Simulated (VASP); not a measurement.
Computed with optB86b-vdW, VASP's PBE PAW potentials (set 64) (plane waves; VASP).

VASP input:

### INCAR
```
# general
SYSTEM  =MoSe2
PREC    =Accurate
ENCUT   =520   # plane-wave cut-off (eV)
LREAL   =F
LASPH   =T
ICHARG  =11

# electronic loop
EDIFF   =1E-7
NELM    =100   # most electronic steps
ALGO    =Normal
LMAXMIX =4

# smearing
ISMEAR  =0   # Gaussian
SIGMA   =0.05

# functional
GGA     =MK
LUSE_VDW=T
AGGAC   =0.0
PARAM1  =0.1234
PARAM2  =1.0

# output
LWAVE   =F
LCHARG  =F
LORBIT  =11
```

File KPOINTS:
```
k-points along high-symmetry lines
10
Line-mode
Reciprocal
  0.000000   0.000000   0.000000 ! GAMMA
 -0.000000   0.500000   0.000000 ! M

 -0.000000   0.500000   0.000000 ! M
 -0.333333   0.666667   0.000000 ! K

 -0.333333   0.666667   0.000000 ! K
  0.000000   0.000000   0.000000 ! GAMMA

  0.000000   0.000000   0.000000 ! GAMMA
  0.000000   0.000000   0.500000 ! A

  0.000000   0.000000   0.500000 ! A
 -0.000000   0.500000   0.500000 ! L

 -0.000000   0.500000   0.500000 ! L
 -0.333333   0.666667   0.500000 ! H

 -0.333333   0.666667   0.500000 ! H
  0.000000   0.000000   0.500000 ! A

 -0.000000   0.500000   0.500000 ! L
 -0.000000   0.500000   0.000000 ! M

 -0.333333   0.666667   0.500000 ! H
 -0.333333   0.666667   0.000000 ! K
```

**POSCAR**
```
MoSe2
1
    1.6504197199    -2.8586112342     0.0000000000
    1.6504197199     2.8586112342     0.0000000000
    0.0000000000     0.0000000000    13.0069822480
Mo Se
2 4
Direct
  0.3333330000   0.6666670000   0.2500000000
  0.6666670000   0.3333330000   0.7500000000
  0.3333330000   0.6666670000   0.8790214794
  0.6666670000   0.3333330000   0.3790214794
  0.6666670000   0.3333330000   0.1209785206
  0.3333330000   0.6666670000   0.6209785206
```

POTCAR, in this order: Mo_sv Se (PBE.64 set). Program: vasp_std. Read from the step before: CHGCAR.

The run wrote:

OUTCAR:
```
 ion  position               nearest neighbor table
   1  0.333  0.667  0.250-   4 2.54   5 2.54   4 2.54   5 2.54   4 2.54   5 2.54
   2  0.667  0.333  0.750-   3 2.54   6 2.54   3 2.54   6 2.54   3 2.54   6 2.54
   3  0.333  0.667  0.879-   2 2.54   2 2.54   2 2.54
   4  0.667  0.333  0.379-   1 2.54   1 2.54   1 2.54
   5  0.667  0.333  0.121-   1 2.54   1 2.54   1 2.54
   6  0.333  0.667  0.621-   2 2.54   2 2.54   2 2.54
  LATTYP: Found a hexagonal cell.
 ALAT       =     3.3008398083
 C/A-ratio  =     3.9405069629
 Subroutine PRICEL returns:
 Original cell was already a primitive cell.
 Subroutine GETGRP returns: Found 24 space group operations
The static configuration has the point symmetry D_3d.
 The point group associated with its full space group is D_6h.
The dynamic configuration has the point symmetry D_3d.
 Subroutine INISYM returns: Found 24 space group operations
   k-points           NKPTS =     90   k-points in BZ     NKDIM =     90   number of bands    NBANDS=     31
   number of dos      NEDOS =    301   number of ions     NIONS =      6
   total plane-waves  NPLWV =  76832
   dimension x,y,z NGX =    28 NGY =   28 NGZ =   98
   dimension x,y,z NGXF=    56 NGYF=   56 NGZF=  196
   ions per type =               2   4
   PREC   = accura    normal or accurate (medium, high low for compatibility)
   ISTART =      0    job   : 0-new  1-cont  2-samecut
...
```

### OSZICAR
```
       N       E                     dE             d eps       ncg     rms          rms(c)
DAV:   1     0.453121585909E+03    0.45312E+03   -0.29309E+04  6356   0.156E+03
DAV:   2    -0.270690301282E+01   -0.45583E+03   -0.44597E+03  6981   0.382E+02
DAV:   3    -0.267276255711E+02   -0.24021E+02   -0.23676E+02  7149   0.734E+01
DAV:   4    -0.272993687077E+02   -0.57174E+00   -0.57002E+00  6759   0.107E+01
DAV:   5    -0.273164755140E+02   -0.17107E-01   -0.17098E-01  7660   0.156E+00
DAV:   6    -0.273168362067E+02   -0.36069E-03   -0.36056E-03  6885   0.209E-01
DAV:   7    -0.273168453214E+02   -0.91147E-05   -0.91131E-05  7722   0.280E-02
DAV:   8    -0.273168454847E+02   -0.16322E-06   -0.16321E-06  6002   0.361E-03
DAV:   9    -0.273168454892E+02   -0.45575E-08   -0.45982E-08  4603   0.667E-04
   1 F= -.27316845E+02 E0= -.27316845E+02  d E =-.971063E-23
```

OUTCAR:
```
 val. band max:        6.1656902211   @ k =  -0.0000   0.0000   0.0000

 cond. band min:       6.9804376904   @ k =  -0.1852   0.3704   0.0000



 k-point     1 :       0.0000    0.0000    0.0000
  band No.  band energies     occupation
      1     -54.9608      2.00000
      2     -54.9608      2.00000
      3     -29.1395      2.00000
      4     -29.1395      2.00000
      5     -28.9581      2.00000
      6     -28.9581      2.00000
      7     -28.9581      2.00000
      8     -28.9581      2.00000
      9      -8.5477      2.00000
     10      -8.2596      2.00000
     11      -7.6430      2.00000
     12      -7.2175      2.00000
     13      -0.1682      2.00000
     14       0.9582      2.00000
     15       2.8325      2.00000
     16       3.7211      2.00000
     17       3.7211      2.00000
     18       3.7371      2.00000
     19       3.7371      2.00000
     20       4.6883      2.00000
     21       4.6884      2.00000
     22       4.7355      2.00000
     23       4.7355      2.00000
     24       5.1008      2.00000
     25       5.3866      2.00000
     26       6.1657      2.00000
     27       8.6358      0.00000
     28       8.6362      0.00000
     29       8.7049      0.00000
     30       8.7100      0.00000
     31       8.7844      0.00000

 k-point     2 :       0.0000    0.0556    0.0000
  band No.  band energies     occupation
      1     -54.9601      2.00000
      2     -54.9601      2.00000
      3     -29.1379      2.00000
      4     -29.1379      2.00000
      5     -28.9659      2.00000
      6     -28.9659      2.00000
      7     -28.9599      2.00000
      8     -28.9599      2.00000
      9      -8.5051      2.00000
     10      -8.2180      2.00000
     11      -7.6172      2.00000
     12      -7.1964      2.00000
     13      -0.1148      2.00000
     14       1.0110      2.00000
     15       2.7825      2.00000
     16       3.6057      2.00000
     17       3.6270      2.00000
     18       3.7622      2.00000
...
```

The density is held fixed in this step, so its total energy and stress have no physical meaning.

The compound is MoSe2 in the 2H layered structure. It was relaxed first.
